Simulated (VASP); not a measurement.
# CaPtCl4 (P6/mmm) in VASP: reference runs

Aim: a first look at CaPtCl4 with PBE, on the cell as given.

All numbers are computed with VASP 6.6.1; they aren't measurements. Logs are shortened: lines on timing, memory, paths and dates and some standing lists are left out, and cuts for length are marked.

## (1) The structure

It takes space group P6/mmm (No. 191, hexagonal). The conventional cell has a = 4.160 Å, b = 4.160 Å, c = 8.861 Å, α = 90.00°, β = 90.00°, γ = 120.00°. Around Ca (site symmetry 6/mmm) lie 12 Cl at 3.23 Å. Around Pt (site symmetry 6/mmm) lie 12 Cl at 3.31 Å. Around Cl (site symmetry 3m) lie 3 Cl at 2.40 Å.

The cell was built by a generator and needn't be a form met in nature.

## (2) Single point, PBE

INCAR reads:

```
SYSTEM = CaPtCl4
PREC = Accurate
ENCUT = 520
EDIFF = 1E-7
ISMEAR = -1
SIGMA = 0.05
LREAL = .False.
LASPH = .True.
NELM = 60
ALGO = Normal
ISIF = 2
LWAVE = .False.
LCHARG = .True.
GGA = PE
LELF = .True.
LVHAR = .True.
NBANDS = 33
```

KPOINTS reads:

```
Automatic mesh
0
Gamma
  7 7 3
  0 0 0
```

POSCAR reads:

```
CaPtCl4
1.0
    4.1596243300      0.0000000000      0.0000000000
   -2.0798121600      3.6023403400      0.0000000000
    0.0000000000      0.0000000000      8.8610453100
Ca Pt Cl
1 1 4
Direct
    0.0000000000      0.0000000000      0.5000000000
    0.0000000000      0.0000000000      0.0000000000
    0.3333333300      0.6666666700      0.7431401600
    0.3333333300      0.6666666700      0.2568598400
    0.6666666700      0.3333333300      0.7431401600
    0.6666666700      0.3333333300      0.2568598400
```

Potentials or basis: VASP PAW PBE potentials, release 64 (Ca_sv, Pt, Cl).

Started as:

```
$ cat potpaw_PBE.64/Ca_sv/POTCAR potpaw_PBE.64/Pt/POTCAR potpaw_PBE.64/Cl/POTCAR > POTCAR
$ mpirun -np 1 vasp_std > vasp.out
```

OUTCAR:

```text
SYSTEM = CaPtCl4
   PREC = Accurate
   ENCUT = 520
   EDIFF = 1E-7
   ISMEAR = -1
   LREAL = .False.
   LASPH = .True.
   NELM = 60
   ISIF = 2
   GGA = PE

 ion  position               nearest neighbor table
   1  0.000  0.000  0.500-
   2  0.000  0.000  0.000-
   3  0.333  0.667  0.743-   5 2.40   5 2.40   5 2.40
   4  0.333  0.667  0.257-   6 2.40   6 2.40   6 2.40
   5  0.667  0.333  0.743-   3 2.40   3 2.40   3 2.40
   6  0.667  0.333  0.257-   4 2.40   4 2.40   4 2.40

  LATTYP: Found a hexagonal cell.
 ALAT       =     4.1596243300
 C/A-ratio  =     2.1302513417

  Lattice vectors:

 A1 = (   4.1596243300,   0.0000000000,   0.0000000000)
 A2 = (  -2.0798121600,   3.6023403400,   0.0000000000)
 A3 = (   0.0000000000,   0.0000000000,   8.8610453100)

Analysis of symmetry for initial positions (statically):
=====================================================================
 Subroutine PRICEL returns:
 Original cell was already a primitive cell.

 Routine SETGRP: Setting up the symmetry group for a
 hexagonal supercell.

 Subroutine GETGRP returns: Found 24 space group operations
 (whereof 24 operations were pure point group operations)
 out of a pool of 24 trial point group operations.

The static configuration has the point symmetry D_6h.

Analysis of symmetry for dynamics (positions and initial velocities):
=====================================================================
 Subroutine PRICEL returns:
 Original cell was already a primitive cell.

 Routine SETGRP: Setting up the symmetry group for a
 hexagonal supercell.

 Subroutine GETGRP returns: Found 24 space group operations
 (whereof 24 operations were pure point group operations)
 out of a pool of 24 trial point group operations.

The dynamic configuration has the point symmetry D_6h.

 Subroutine INISYM returns: Found 24 space group operations
 (whereof 24 operations are pure point group operations),
 and found     1 'primitive' translations

----------------------------------------------------------------------------------------

                                     Primitive cell

  volume of cell :     132.7773

  direct lattice vectors                    reciprocal lattice vectors
     4.159624330  0.000000000  0.000000000     0.240406325  0.138798656  0.000000000
    -2.079812160  3.602340340  0.000000000     0.000000000  0.277597313  0.000000000
     0.000000000  0.000000000  8.861045310     0.000000000  0.000000000  0.112853503

  length of vectors
     4.159624330  4.159624328  8.861045310     0.277597313  0.277597313  0.112853503

  position of ions in fractional coordinates (direct lattice)
     0.000000000  0.000000000  0.500000000
     0.000000000  0.000000000  0.000000000
     0.333333330  0.666666670  0.743140160
     0.333333330  0.666666670  0.256859840
     0.666666670  0.333333330  0.743140160
     0.666666670  0.333333330  0.256859840

  ion indices of the primitive-cell ions
   primitive index   ion index
                 1           1
                 2           2
                 3           3
                 4           4
                 5           5
                 6           6

----------------------------------------------------------------------------------------

 KPOINTS: Automatic mesh

Automatic generation of k-mesh.
 Grid dimensions read from file:
 generate k-points for:    7    7    3

 Generating k-lattice:

  Cartesian coordinates                     Fractional coordinates (reciprocal lattice)
     0.034343761  0.019828379  0.000000000     0.142857143  0.000000000  0.000000000
     0.000000000  0.039656759  0.000000000     0.000000000  0.142857143  0.000000000
     0.000000000  0.000000000  0.037617834     0.000000000  0.000000000  0.333333333

  Length of vectors
     0.039656759  0.039656759  0.037617834

  Shift w.r.t. Gamma in fractional coordinates (k-lattice)
     0.000000000  0.000000000  0.000000000

 Subroutine IBZKPT returns following result:
 ===========================================

 Found     16 irreducible k-points:

 Following reciprocal coordinates:
            Coordinates               Weight
  0.000000  0.000000  0.000000      1.000000
  0.142857 -0.000000  0.000000      6.000000
  0.285714 -0.000000  0.000000      6.000000
  0.428571 -0.000000  0.000000      6.000000
  0.142857  0.142857  0.000000      6.000000
  0.285714  0.142857  0.000000     12.000000
[... 8 lines left out ...]
  0.428571  0.142857  0.333333     12.000000
  0.285714  0.285714  0.333333     12.000000
   k-points           NKPTS =     16   k-points in BZ     NKDIM =     16   number of bands    NBANDS=     33
   number of dos      NEDOS =    301   number of ions     NIONS =      6
   total plane-waves  NPLWV =  71680
   dimension x,y,z NGX =    32 NGY =   32 NGZ =   70
   dimension x,y,z NGXF=    64 NGYF=   64 NGZF=  140
   ions per type =               1   1   4
   NGX,Y,Z   is equivalent  to a cutoff of  12.79, 12.79, 13.13 a.u.
   NGXF,Y,Z  is equivalent  to a cutoff of  25.58, 25.58, 26.27 a.u.
 SYSTEM =  CaPtCl4
   PREC   = accura    normal or accurate (medium, high low for compatibility)
   ISTART =      0    job   : 0-new  1-cont  2-samecut
   ICHARG =      2    charge: 1-file 2-atom 10-const
   ISPIN  =      1    spin polarized calculation?
   LNONCOLLINEAR =      F non collinear calculations
   LSORBIT =      F    spin-orbit coupling
   LASPH  =      T    aspherical Exc in radial PAW
   ENCUT  =  520.0 eV  38.22 Ry    6.18 a.u.   7.73  7.73 16.48*2*pi/ulx,y,z
   NELM   =     60;   NELMIN=  2; NELMDL= -5     # of ELM steps
   EDIFF  = 0.1E-06   stopping-criterion for ELM
   LREAL  =      F    real-space projection
   EDIFFG = 0.1E-05   stopping-criterion for IOM
   NSW    =      0    number of steps for IOM
   IBRION =     -1    ionic relax: 0-MD 1-quasi-New 2-CG
   NFREE  =      0    steps in history (QN), initial steepest desc. (CG)
   ISIF   =      2    stress and relaxation
   ISYM   =      2    0-nonsym 1-usesym 2-fastsym
   POTIM  = 0.5000    time-step for ionic-motion
   TEBEG  =    0.0;   TEEND  =   0.0 temperature during run
   PSTRESS=    0.0 pullay stress
   NELECT =      48.0000    total number of electrons
   NUPDOWN=      -1.0000    fix difference up-down
   EMIN   =  10.00;   EMAX   =-10.00  energy-range for DOS
   EFERMI =   0.00;   METHOD = LEGACY
   ISMEAR =    -1;   SIGMA  =   0.05  broadening in eV -4-tet -1-fermi 0-gaus
   EFERMI_NEDOS =   21; number of points for ismear=-14 and -15
   IALGO  =     38    algorithm
   IMIX   =      4    mixing-type and parameters
     AMIX     =   0.40;   BMIX     =  1.00
     AMIX_MAG =   1.60;   BMIX_MAG =  1.00
  volume/ion in A,a.u.               =      22.13       149.34
  Fermi-wavevector in a.u.,A,eV,Ry     =   1.166220  2.203837 18.504877  1.360070
  Thomas-Fermi vector in A             =   2.302736
   LORBIT       =      0    0 simple, 1 ext, 2 COOP (PROOUT), +10 PAW based schemes
   GGA     = PE    functional components
   LHFCALC =     F    Hartree Fock is set to
   AEXX    =    0.0000 exact exchange contribution
   IVDW    =     0    specifies the selected vdW correction
   LEPSILON=     F    determine dielectric tensor
   LRPA    =     F    only Hartree local field effects (RPA)
 non-spin polarized calculation
  energy-cutoff  :      520.00
  volume of cell :      132.78
 maximum number of plane-waves:      3603
 NGX is ok and might be reduce to    32
   NGX = 15   NGY = 15   NGZ = 33

 number of electron      47.9999999 magnetization

 Free energy of the ion-electron system (eV)
  ---------------------------------------------------
  ext. energy  EPLUGINS =         0.00000000
  ---------------------------------------------------
  free energy    TOTEN  =       -11.80563702 eV

  energy without entropy =      -11.76403550  energy(sigma->0) =      -11.78483626

 E-fermi :   4.7784     XC(G=0):  -9.5775

 val. band max:        4.7718970079   @ k =   0.1429  -0.0000   0.3333
 cond. band min:       4.8627909737   @ k =   0.1429   0.1429   0.0000
 fundamental gap:      0.0908939658
 Fermi energy:         4.7784129413

 k-point     1 :       0.0000    0.0000    0.0000
  band No.  band energies     occupation
      1     -38.0413      2.00000
      2     -19.0058      2.00000
      3     -19.0058      2.00000
      4     -18.9653      2.00000
      5     -13.6142      2.00000
      6     -13.5210      2.00000
[... 25 lines left out ...]
     32       8.4179      0.00000
     33       9.5680      0.00000

 k-point     2 :       0.1429   -0.0000    0.0000
  band No.  band energies     occupation
      1     -38.0406      2.00000
      2     -19.0175      2.00000
      3     -19.0083      2.00000
      4     -18.9614      2.00000
      5     -13.4699      2.00000
      6     -13.3890      2.00000
[... 25 lines left out ...]
     32       8.3722      0.00000
     33      10.2175      0.00000

 k-point     3 :       0.2857   -0.0000    0.0000
  band No.  band energies     occupation
      1     -38.0390      2.00000
      2     -19.0435      2.00000
      3     -19.0140      2.00000
      4     -18.9529      2.00000
      5     -13.0636      2.00000
      6     -13.0135      2.00000
[... 25 lines left out ...]
     32       8.1352      0.00000
     33      10.8084      0.00000

 k-point     4 :       0.4286   -0.0000    0.0000
  band No.  band energies     occupation
      1     -38.0377      2.00000
      2     -19.0640      2.00000
      3     -19.0186      2.00000
      4     -18.9462      2.00000
      5     -12.5383      2.00000
      6     -12.5249      2.00000
[... 25 lines left out ...]
     32       7.8973      0.00000
     33       9.0378      0.00000

 k-point     5 :       0.1429    0.1429    0.0000
  band No.  band energies     occupation
      1     -38.0394      2.00000
      2     -19.0346      2.00000
      3     -19.0141      2.00000
      4     -18.9552      2.00000
      5     -13.1926      2.00000
      6     -13.1328      2.00000
[... 316 lines left out ...]
 k-point    14 :       0.2857    0.1429    0.3333
  band No.  band energies     occupation
      1     -38.0380      2.00000
      2     -19.0544      2.00000
      3     -19.0227      2.00000
      4     -18.9477      2.00000
      5     -12.6882      2.00000
      6     -12.6720      2.00000
[... 25 lines left out ...]
     32       8.1788      0.00000
     33       9.4484      0.00000

 k-point    15 :       0.4286    0.1429    0.3333
  band No.  band energies     occupation
      1     -38.0373      2.00000
      2     -19.0629      2.00000
      3     -19.0266      2.00000
      4     -18.9444      2.00000
      5     -12.2969      2.00000
      6     -12.2900      2.00000
[... 25 lines left out ...]
     32       8.2858      0.00000
     33       8.7502      0.00000

 k-point    16 :       0.2857    0.2857    0.3333
  band No.  band energies     occupation
      1     -38.0372      2.00000
      2     -19.0544      2.00000
      3     -19.0382      2.00000
      4     -18.9436      2.00000
      5     -12.1465      2.00000
      6     -12.1391      2.00000
[... 25 lines left out ...]
     32       8.0243      0.00000
     33       9.1659      0.00000

------------------------ aborting loop because EDIFF is reached ----------------------------------------

  FORCE on cell =-STRESS in cart. coord.  units (eV):
  Direction    XX          YY          ZZ          XY          YZ          ZX
  --------------------------------------------------------------------------------------
  -------------------------------------------------------------------------------------
  Total       16.1792453     16.1792453     -8.3270490      0.0000000      0.0000000     -0.0000000
  in kB      195.2293166    195.2293167   -100.4795988      0.0000003      0.0000000     -0.0000000
  external PRESSURE =      96.6596782 kB  Pullay stress =       0.0000000 kB

 VOLUME and BASIS-vectors are now :
 -----------------------------------------------------------------------------
  energy-cutoff  :      520.00
  volume of cell :      132.78
      direct lattice vectors                 reciprocal lattice vectors
     4.159624330  0.000000000  0.000000000     0.240406325  0.138798656  0.000000000
    -2.079812160  3.602340340  0.000000000     0.000000000  0.277597313  0.000000000
     0.000000000  0.000000000  8.861045310     0.000000000  0.000000000  0.112853503

 POSITION                                       TOTAL-FORCE (eV/Angst)
 -----------------------------------------------------------------------------------
      0.00000      0.00000      4.43052        -0.000000      0.000000      0.000000
      0.00000      0.00000      0.00000        -0.000000      0.000000      0.000000
     -0.00000      2.40156      6.58500         0.000000     -0.000000     -0.701910
     -0.00000      2.40156      2.27605         0.000000     -0.000000      0.701910
      2.07981      1.20078      6.58500        -0.000000      0.000000     -0.701910
      2.07981      1.20078      2.27605        -0.000000      0.000000      0.701910
 -----------------------------------------------------------------------------------
    total drift:                               -0.000000      0.000000      0.000000

  FREE ENERGIE OF THE ION-ELECTRON SYSTEM (eV)
  ---------------------------------------------------
  free  energy   TOTEN  =       -11.8056370203 eV

  energy  without entropy=      -11.7640355004  energy(sigma->0) =      -11.78483626
```

Wall time 81 s (1 thread of Intel Xeon 6975P-C (Granite Rapids), shared host); peak memory 0.28 GiB.

Results:

```
Free energy            : -11.8056 eV
Pressure               : 9.7 GPa
Largest force          : 0.702 eV/Å
Band gap on the k mesh : none (metal or under the smearing width)
```

Forces in eV/Å, atoms in the order of the input:
```
Ca   0.000  0.000  0.000
Pt   0.000  0.000  0.000
Cl   0.000  0.000 -0.702
Cl   0.000  0.000  0.702
Cl   0.000  0.000 -0.702
Cl   0.000  0.000  0.702
```

The run has no spin-orbit coupling, so splittings on Pt are missing.
